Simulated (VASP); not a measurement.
VASP runs on WC (wc) share one base input (PBE GGA, plane waves, VASP's PBE PAW potentials (set 64)) and change the settings named in each case.

**KPOINTS**
```
kpoints
0
gamma
13 13 12
```

**INCAR**
```
LREAL=.FALSE.
SIGMA=0.1
GGA=PE   # PBE
LWAVE=.FALSE.
LASPH=.TRUE.   # aspherical one-centre terms
ISIF=2   # forces and stress, cell fixed
LMAXMIX=6
ALGO=Normal   # blocked Davidson
ENCUT=520   # plane-wave cut-off (eV)
PREC=Accurate
SYSTEM=WC
NELM=100   # most electronic steps
EDIFF=1E-6   # SCF stop (eV)
LCHARG=.FALSE.
ISMEAR=1
```

POSCAR:
```
WC
1
    1.4732680000    -2.5247090000     0.0000000000
    1.4732680000     2.5247090000     0.0000000000
    0.0000000000     0.0000000000     2.7993500000
W C
1 1
Direct
  0.0000000000   0.0000000000   0.0000000000
  0.3501850000   0.6835190000   0.5000000000
```

POTCAR, in this order: W_sv C (PBE.64 set). Program: vasp_std.

```tsv
change	E(σ→0) (eV/atom)	pressure (GPa)	largest force (eV/Å)
base run	-11.2051	6.68	0.776
POTCAR W_sv C_s (PBE.64 set)	-11.2063	6.65	0.777
ENCUT = 800, POTCAR W_sv C_h (PBE.64 set)	-11.2079	6.14	0.776
POTCAR W C (PBE.64 set)	-11.2429	4.63	0.790
ENCUT = 800	-11.2075	6.63	0.776
```
 Energies of different potentials or functionals have different zeros. Unless said otherwise, spin-orbit coupling is left out, though it shifts the bands of the heavy elements here.

Left out are runs that ran out of time, are held back, or changed the cell or the kind of run, fixed moments of cells without a moment, rows past the twelfth, gaps on odd meshes, pressures of charged cells and columns that move by less than the noise.

The compound is WC in the wc structure. The cell was not relaxed at this level, it is distorted from the ideal structure.
